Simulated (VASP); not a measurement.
# KMgF3 (P4/mmm) in VASP: further runs

One crystal, KMgF3, is run at these levels: PBE; tasks: single point.

Everything below comes from runs of VASP 6.6.1. Logs are shortened: lines on timing, memory, paths and dates and some standing lists are left out, and cuts for length are marked.

### 1 Starting point

Symmetry: P4/mmm, No. 123, tetragonal system. The conventional cell has a = 4.120 Å, b = 4.120 Å, c = 4.013 Å, α = 90.00°, β = 90.00°, γ = 90.00°. Around F (site symmetry 4/mmm) lie 2 Mg at 2.01 Å. F (site symmetry mmm) is surrounded by 2 Mg at 2.06 Å. K (site symmetry 4/mmm) is surrounded by 12 F at 2.88 to 2.91 Å. Mg (site symmetry 4/mmm) has 6 F at 2.01 to 2.06 Å as nearest neighbours.

The cell was built by a generator and needn't be a form met in nature.

### 2 Single point, PBE

Input file INCAR:

```
  PREC = Accurate
  ENCUT = 520
  EDIFF = 1E-6
  ISMEAR = 0
  SIGMA = 0.01
  LREAL = False
  LASPH = True
  NELM = 80
  ALGO = Normal
  ISIF = 2
  LWAVE = False
  LCHARG = True
  GGA = PE
  LELF = True
  LVHAR = True
  NBANDS = 24
```

Input file KPOINTS:

```
regular mesh
0
Gamma
  6 6 6
```

Input file POSCAR:

```
KMgF3
1.0
    4.1200000000      0.0000000000      0.0000000000
    0.0000000000      4.1200000000      0.0000000000
    0.0000000000      0.0000000000      4.0130111182
F K Mg
3 1 1
Direct
    0.5000000000      0.5000000000      0.0000000000
    0.5000000000      0.0000000000      0.5000000000
    0.0000000000      0.5000000000      0.5000000000
    0.0000000000      0.0000000000      0.0000000000
    0.5000000000      0.5000000000      0.5000000000
```

Potentials or basis: VASP PAW PBE potentials, release 64 (F, K_sv, Mg).

Run with:

```
$ cat potpaw_PBE.64/F/POTCAR potpaw_PBE.64/K_sv/POTCAR potpaw_PBE.64/Mg/POTCAR > POTCAR
$ mpirun -np 1 vasp_std > vasp.out
```

OUTCAR:

```text
PREC = Accurate
   ENCUT = 520
   EDIFF = 1E-6
   ISMEAR = 0
   LREAL = False
   LASPH = True
   NELM = 80
   ISIF = 2
   GGA = PE

 ion  position               nearest neighbor table
   1  0.500  0.500  0.000-   5 2.01   5 2.01
   2  0.500  0.000  0.500-   5 2.06   5 2.06
   3  0.000  0.500  0.500-   5 2.06   5 2.06
   4  0.000  0.000  0.000-   5 3.54   5 3.54   5 3.54   5 3.54   5 3.54   5 3.54   5 3.54   5 3.54

   5  0.500  0.500  0.500-   1 2.01   1 2.01   3 2.06   2 2.06   2 2.06   3 2.06   4 3.54   4 3.54
                             4 3.54   4 3.54   4 3.54   4 3.54   4 3.54   4 3.54

  LATTYP: Found a simple tetragonal cell.
 ALAT       =     4.1200000000
 C/A-ratio  =     0.9740318248

  Lattice vectors:

 A1 = (   4.1200000000,   0.0000000000,   0.0000000000)
 A2 = (   0.0000000000,   4.1200000000,   0.0000000000)
 A3 = (   0.0000000000,   0.0000000000,   4.0130111182)

Analysis of symmetry for initial positions (statically):
=====================================================================
 Subroutine PRICEL returns:
 Original cell was already a primitive cell.

 Routine SETGRP: Setting up the symmetry group for a
 simple tetragonal supercell.

 Subroutine GETGRP returns: Found 16 space group operations
 (whereof 16 operations were pure point group operations)
 out of a pool of 16 trial point group operations.

The static configuration has the point symmetry D_4h.

Analysis of symmetry for dynamics (positions and initial velocities):
=====================================================================
 Subroutine PRICEL returns:
 Original cell was already a primitive cell.

 Routine SETGRP: Setting up the symmetry group for a
 simple tetragonal supercell.

 Subroutine GETGRP returns: Found 16 space group operations
 (whereof 16 operations were pure point group operations)
 out of a pool of 16 trial point group operations.

The dynamic configuration has the point symmetry D_4h.

 Subroutine INISYM returns: Found 16 space group operations
 (whereof 16 operations are pure point group operations),
 and found     1 'primitive' translations

----------------------------------------------------------------------------------------

                                     Primitive cell
[... 90 lines left out ...]
   ICHARG =      2    charge: 1-file 2-atom 10-const
   ISPIN  =      1    spin polarized calculation?
   LNONCOLLINEAR =      F non collinear calculations
   LSORBIT =      F    spin-orbit coupling
   LASPH  =      T    aspherical Exc in radial PAW
   ENCUT  =  520.0 eV  38.22 Ry    6.18 a.u.   7.66  7.66  7.46*2*pi/ulx,y,z
   NELM   =     80;   NELMIN=  2; NELMDL= -5     # of ELM steps
   EDIFF  = 0.1E-05   stopping-criterion for ELM
   LREAL  =      F    real-space projection
   EDIFFG = 0.1E-04   stopping-criterion for IOM
   NSW    =      0    number of steps for IOM
   IBRION =     -1    ionic relax: 0-MD 1-quasi-New 2-CG
   NFREE  =      0    steps in history (QN), initial steepest desc. (CG)
   ISIF   =      2    stress and relaxation
   ISYM   =      2    0-nonsym 1-usesym 2-fastsym
   POTIM  = 0.5000    time-step for ionic-motion
   TEBEG  =    0.0;   TEEND  =   0.0 temperature during run
   PSTRESS=    0.0 pullay stress
   NELECT =      32.0000    total number of electrons
   NUPDOWN=      -1.0000    fix difference up-down
   EMIN   =  10.00;   EMAX   =-10.00  energy-range for DOS
   EFERMI =   0.00;   METHOD = LEGACY
   ISMEAR =     0;   SIGMA  =   0.01  broadening in eV -4-tet -1-fermi 0-gaus
   EFERMI_NEDOS =   21; number of points for ismear=-14 and -15
   IALGO  =     38    algorithm
   IMIX   =      4    mixing-type and parameters
     AMIX     =   0.40;   BMIX     =  1.00
     AMIX_MAG =   1.60;   BMIX_MAG =  1.00
  volume/ion in A,a.u.               =      13.62        91.94
  Fermi-wavevector in a.u.,A,eV,Ry     =   1.272633  2.404928 22.035929  1.619595
  Thomas-Fermi vector in A             =   2.405501
   LORBIT       =      0    0 simple, 1 ext, 2 COOP (PROOUT), +10 PAW based schemes
   GGA     = PE    functional components
   LHFCALC =     F    Hartree Fock is set to
   AEXX    =    0.0000 exact exchange contribution
   IVDW    =     0    specifies the selected vdW correction
   LEPSILON=     F    determine dielectric tensor
   LRPA    =     F    only Hartree local field effects (RPA)
 non-spin polarized calculation
 Gauss-broadening in eV      SIGMA  =   0.01
  energy-cutoff  :      520.00
  volume of cell :       68.12
 maximum number of plane-waves:      1862
 NGX is ok and might be reduce to    32
   NGX = 15   NGY = 15   NGZ = 15

 number of electron      32.0000007 magnetization

 Free energy of the ion-electron system (eV)
  ---------------------------------------------------
  ext. energy  EPLUGINS =         0.00000000
  ---------------------------------------------------
  free energy    TOTEN  =       -24.43478200 eV

  energy without entropy =      -24.43478200  energy(sigma->0) =      -24.43478200

 E-fermi :  -1.9015     XC(G=0):  -9.3270

 val. band max:       -1.9485260405   @ k =   0.5000   0.5000   0.5000
 cond. band min:       4.8203200196   @ k =   0.0000   0.0000   0.0000
 fundamental gap:      6.7688460601
 Fermi energy:        -1.9014732577

 k-point     1 :       0.0000    0.0000    0.0000
  band No.  band energies     occupation
      1     -27.7620      2.00000
      2     -21.9003      2.00000
      3     -21.3524      2.00000
      4     -21.2862      2.00000
      5     -11.2510      2.00000
      6     -11.2510      2.00000
[... 637 lines left out ...]
     23      11.8267      0.00000
     24      12.5151      0.00000

 [... further k-points ...]
[... 5 lines left out ...]
  --------------------------------------------------------------------------------------
  -------------------------------------------------------------------------------------
  Total       -1.0294953     -1.0294953     -0.1588942      0.0000000      0.0000000      0.0000000
  in kB      -24.2142013    -24.2142013     -3.7372656      0.0000000      0.0000000      0.0000000
  external PRESSURE =     -17.3885561 kB  Pullay stress =       0.0000000 kB

 VOLUME and BASIS-vectors are now :
 -----------------------------------------------------------------------------
  energy-cutoff  :      520.00
  volume of cell :       68.12
      direct lattice vectors                 reciprocal lattice vectors
     4.120000000  0.000000000  0.000000000     0.242718447  0.000000000  0.000000000
     0.000000000  4.120000000  0.000000000     0.000000000  0.242718447  0.000000000
     0.000000000  0.000000000  4.013011118     0.000000000  0.000000000  0.249189442

 POSITION                                       TOTAL-FORCE (eV/Angst)
 -----------------------------------------------------------------------------------
      2.06000      2.06000      0.00000         0.000000      0.000000      0.000000
      2.06000      0.00000      2.00651         0.000000      0.000000      0.000000
      0.00000      2.06000      2.00651         0.000000      0.000000      0.000000
      0.00000      0.00000      0.00000         0.000000      0.000000      0.000000
      2.06000      2.06000      2.00651         0.000000      0.000000      0.000000
 -----------------------------------------------------------------------------------
    total drift:                                0.000000     -0.000000     -0.000000

  FREE ENERGIE OF THE ION-ELECTRON SYSTEM (eV)
  ---------------------------------------------------
  free  energy   TOTEN  =       -24.4347819964 eV

  energy  without entropy=      -24.4347819964  energy(sigma->0) =      -24.43478200
```

OSZICAR:

```text
N       E                     dE             d eps       ncg     rms          rms(c)
DAV:   1     0.216554670565E+03    0.21655E+03   -0.17179E+04  1920   0.129E+03
DAV:   2    -0.162219472089E+02   -0.23278E+03   -0.22426E+03  2488   0.332E+02
DAV:   3    -0.263337847926E+02   -0.10112E+02   -0.10072E+02  2552   0.650E+01
DAV:   4    -0.266691862909E+02   -0.33540E+00   -0.33531E+00  2688   0.951E+00
DAV:   5    -0.266713100171E+02   -0.21237E-02   -0.21237E-02  2544   0.814E-01    0.894E+00
DAV:   6    -0.244489425447E+02    0.22224E+01   -0.74620E+00  2336   0.185E+01    0.378E+00
DAV:   7    -0.244370599895E+02    0.11883E-01   -0.19948E-01  2328   0.268E+00    0.222E+00
DAV:   8    -0.244344069973E+02    0.26530E-02   -0.71264E-02  2448   0.246E+00    0.281E-01
DAV:   9    -0.244344389554E+02   -0.31958E-04   -0.11635E-02  2568   0.740E-01    0.136E-01
DAV:  10    -0.244347902171E+02   -0.35126E-03   -0.79654E-04  2344   0.184E-01    0.871E-02
DAV:  11    -0.244347848552E+02    0.53619E-05   -0.55453E-05  2480   0.563E-02    0.461E-02
DAV:  12    -0.244347819476E+02    0.29076E-05   -0.36174E-05  2112   0.420E-02    0.545E-03
DAV:  13    -0.244347819964E+02   -0.48821E-07   -0.12134E-06  2096   0.710E-03
   1 F= -.24434782E+02 E0= -.24434782E+02  d E =-.129520E-13
```

stdout:

```text
POSCAR found type information on POSCAR F K Mg
 POSCAR found :  3 types and       5 ions
 scaLAPACK will be used
 LDA part: xc-table for (Slater+PW92), standard interpolation
 POSCAR, INCAR and KPOINTS ok, starting setup
 FFT: planning ... GRIDC
 FFT: planning ... GRID_SOFT
 FFT: planning ... GRID
 WAVECAR not read
 entering main loop
```

Run time: 19 s. Hardware: 1 thread of Intel Xeon 6975P-C (Granite Rapids), shared host; peak memory 0.21 GiB.

What came out:

```
Free energy            : -24.4348 eV
Pressure               : -1.7 GPa
Band gap on the k mesh : 6.77 eV, indirect (least direct gap 7.09 eV)
```

Levels at points of the mesh, in eV from the valence-band top:
| k point | band 14 | band 15 | band 16 | band 17 | band 18 | band 19 |
| --- | --- | --- | --- | --- | --- | --- |
| (0.00, 0.00, 0.00) | -0.32 | -0.32 | -0.32 | 6.77 | 9.92 | 10.02 |
| (0.50, 0.00, 0.00) | -0.73 | -0.50 | -0.48 | 9.62 | 9.69 | 10.86 |
| (0.50, 0.50, 0.00) | -0.86 | -0.86 | -0.03 | 10.44 | 11.24 | 11.88 |
| (0.00, 0.00, 0.50) | -0.75 | -0.48 | -0.48 | 9.73 | 9.75 | 11.04 |
| (0.50, 0.00, 0.50) | -0.79 | -0.79 | -0.02 | 10.47 | 11.37 | 11.95 |
| (0.50, 0.50, 0.50) | -0.01 | 0.00 | 0.00 | 10.14 | 10.14 | 10.16 |

### 3 Single point, PBE

This run uses another cell than the first one, of 13.58 Å³/atom, 0.997 times its volume.

Input file INCAR:

```
ALGO = Normal
EDIFF = 1E-7
ENCUT = 520
GGA = PE
ISIF = 2
ISMEAR = 0
LASPH = T
LCHARG = F
LREAL = F
LWAVE = F
NBANDS = 24
NELM = 100
PREC = Accurate
SIGMA = 0.01
```

Input file KPOINTS:

```
k-points
0
Gamma
  6 6 6
```

POSCAR: that of step 2 with these lines changed.

```diff
@@ -4,3 +4,3 @@
     0.0000000000      4.1200000000      0.0000000000
-    0.0000000000      0.0000000000      4.0130111182
+    0.0000000000      0.0000000000      4.0010000000
 F K Mg
```

Potentials or basis: VASP PAW PBE potentials, release 64 (F, K_sv, Mg).

Run with:

```
$ cat potpaw_PBE.64/F/POTCAR potpaw_PBE.64/K_sv/POTCAR potpaw_PBE.64/Mg/POTCAR > POTCAR
$ mpirun -np 1 vasp_std > vasp.out
```

Wall time 20 s (1 thread of Intel Xeon 6975P-C (Granite Rapids), shared host); peak memory 0.21 GiB.

Results (log left out):

```yaml
Free_energy: -24.4346 eV
Pressure: -1.5 GPa
Band_gap_on_the_k_mesh: 6.79 eV, indirect (least direct gap 7.11 eV)
```

Stress tensor (GPa, compression positive):
```
-2.31  0.00  0.00
 0.00 -2.31  0.00
 0.00  0.00  0.02
```

Levels at points of the mesh, in eV from the valence-band top:
```
           k point  band 14  band 15  band 16  band 17  band 18  band 19
(0.00, 0.00, 0.00)    -0.32    -0.32    -0.32     6.79     9.92    10.04
(0.50, 0.00, 0.00)    -0.72    -0.50    -0.48     9.63     9.72    10.87
(0.50, 0.50, 0.00)    -0.86    -0.86    -0.03    10.46    11.24    11.90
(0.00, 0.00, 0.50)    -0.76    -0.48    -0.48     9.76     9.78    11.06
(0.50, 0.00, 0.50)    -0.79    -0.79    -0.02    10.49    11.39    11.97
(0.50, 0.50, 0.50)    -0.01     0.00     0.00    10.15    10.15    10.17
```

A k mesh can miss the band edges. As with any semilocal functional, this PBE gap is likely too small.
